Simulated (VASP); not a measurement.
These are PBE GGA, VASP's PBE PAW potentials (set 64) (plane waves; VASP 6.6.1) values and carry that method's errors.

VASP input:

**POSCAR**
```
Cs
1
   -1.8678571704     1.8678571704     1.8678571704
    1.8678571704    -1.8678571704     1.8678571704
    1.8678571704     1.8678571704    -1.8678571704
Cs
1
Direct
  0.0000000000   0.0000000000   0.0000000000
```

INCAR:
```
SYSTEM  =  Cs
PREC  =  Accurate; ENCUT  =  500; LREAL  =  .FALSE.
LASPH  =  .TRUE.
EDIFF  =  1E-6; NELM  =  100; ALGO  =  Normal
LMAXMIX  =  4
ISMEAR  =  1; SIGMA  =  0.1
GGA  =  PE
IBRION  =  2; NSW  =  40; ISIF  =  3
EDIFFG  =  -0.02; PSTRESS  =  300
LWAVE  =  .FALSE.; LCHARG  =  .FALSE.
```

File KPOINTS:
```
Regular mesh
0
gamma
14 14 14
0 0 0
```

POTCAR, in this order: Cs_sv (PBE.64 set). Program: vasp_std.

Output of the run:

**OSZICAR**
```
       N       E                     dE             d eps       ncg     rms          rms(c)
DAV:   1     0.413024894229E+02    0.41302E+02   -0.44588E+03  1664   0.938E+02
DAV:   2     0.219278392436E+01   -0.39110E+02   -0.38807E+02  2344   0.139E+02
DAV:   3     0.136724893058E+01   -0.82553E+00   -0.82444E+00  1952   0.245E+01
DAV:   4     0.136561428232E+01   -0.16346E-02   -0.16343E-02  2680   0.115E+00
DAV:   5     0.136561305767E+01   -0.12247E-05   -0.12254E-05  1984   0.158E-02    0.138E+00
DAV:   6     0.144825163489E+01    0.82639E-01   -0.86388E-02  1744   0.187E+00    0.678E-01
DAV:   7     0.147792961617E+01    0.29678E-01   -0.82299E-02  1864   0.184E+00    0.154E-01
DAV:   8     0.147833115198E+01    0.40154E-03   -0.54476E-04  2264   0.222E-01    0.245E-02
DAV:   9     0.147832441204E+01   -0.67399E-05   -0.81378E-06  2376   0.272E-02    0.942E-03
DAV:  10     0.147833324772E+01    0.88357E-05   -0.10022E-06  1928   0.123E-02    0.731E-04
DAV:  11     0.147833334020E+01    0.92479E-07   -0.45395E-08  1160   0.188E-03
   1 F= 0.63592530E+01 E0= 0.63593581E+01  d E =0.635925E+01
       N       E                     dE             d eps       ncg     rms          rms(c)
DAV:   1     0.145308662338E+01   -0.25247E-01   -0.27154E-02  1664   0.112E+00    0.147E-01
DAV:   2     0.145399895616E+01    0.91233E-03   -0.11642E-03  1792   0.234E-01    0.684E-02
DAV:   3     0.145426965370E+01    0.27070E-03   -0.95485E-04  1840   0.201E-01    0.136E-02
DAV:   4     0.145427222979E+01    0.25761E-05   -0.27815E-06  2016   0.165E-02    0.838E-03
DAV:   5     0.145427403822E+01    0.18084E-05   -0.10938E-06  1640   0.811E-03    0.184E-03
DAV:   6     0.145427390469E+01   -0.13354E-06   -0.17507E-08   912   0.117E-03
   2 F= 0.63593291E+01 E0= 0.63594247E+01  d E =0.761448E-04
       N       E                     dE             d eps       ncg     rms          rms(c)
DAV:   1     0.146946608815E+01    0.15192E-01   -0.11646E-02  1664   0.734E-01    0.965E-02
DAV:   2     0.146986002047E+01    0.39393E-03   -0.49773E-04  1760   0.152E-01    0.448E-02
DAV:   3     0.146997420910E+01    0.11419E-03   -0.40893E-04  1832   0.131E-01    0.900E-03
DAV:   4     0.146997331349E+01   -0.89561E-06   -0.11844E-06  1680   0.108E-02
   3 F= 0.63592249E+01 E0= 0.63593272E+01  d E =-.280581E-04
```

**OUTCAR**
```
------------------------ aborting loop because EDIFF is reached ----------------------------------------
  FORCE on cell =-STRESS in cart. coord.  units (eV):
  Direction    XX          YY          ZZ          XY          YZ          ZX
  --------------------------------------------------------------------------------------
  Total        4.8886403      4.8886403      4.8886403      0.0000000     -0.0000000     -0.0000000
  in kB      299.9624937    299.9624937    299.9624937      0.0000000     -0.0000000     -0.0000000
  external PRESSURE =      -0.0375063 kB  Pullay stress =     300.0000000 kB
  volume of cell :       26.11
      direct lattice vectors                 reciprocal lattice vectors
    -1.868919407  1.868919407  1.868919407     0.000000000  0.267534276  0.267534276
     1.868919407 -1.868919407  1.868919407     0.267534276  0.000000000  0.267534276
     1.868919407  1.868919407 -1.868919407     0.267534276  0.267534276  0.000000000
 POSITION                                       TOTAL-FORCE (eV/Angst)
 -----------------------------------------------------------------------------------
      0.00000      0.00000      0.00000         0.000000     -0.000000     -0.000000
 -----------------------------------------------------------------------------------
    total drift:                               -0.000000     -0.000000      0.000000
  FREE ENERGIE OF THE ION-ELECTRON SYSTEM (eV)
  ---------------------------------------------------
  free  energy   TOTEN  =         1.4699733135 eV

  energy  without entropy=        1.4702801271  energy(sigma->0) =        1.47007558
  enthalpy is  TOTEN    =         6.3592248996 eV   P V=        4.8892515861

 reached required accuracy - stopping structural energy minimisation
```
(Selected blocks of OUTCAR.)

CONTCAR:
```
Cs
   1.00000000000000
    -1.8689194073954682    1.8689194073954682    1.8689194073954682
     1.8689194073954682   -1.8689194073954682    1.8689194073954682
     1.8689194073954682    1.8689194073954682   -1.8689194073954682
  Cs
     1
Direct
     0.0000000000000000    0.0000000000000000    0.0000000000000000
```

The material is Cs in the bcc structure. This run relaxes it under an external pressure of 30 GPa, where bcc is hypothetical: real caesium leaves this structure at far lower pressure. Symmetry was kept, so distortions that lower it aren't found.
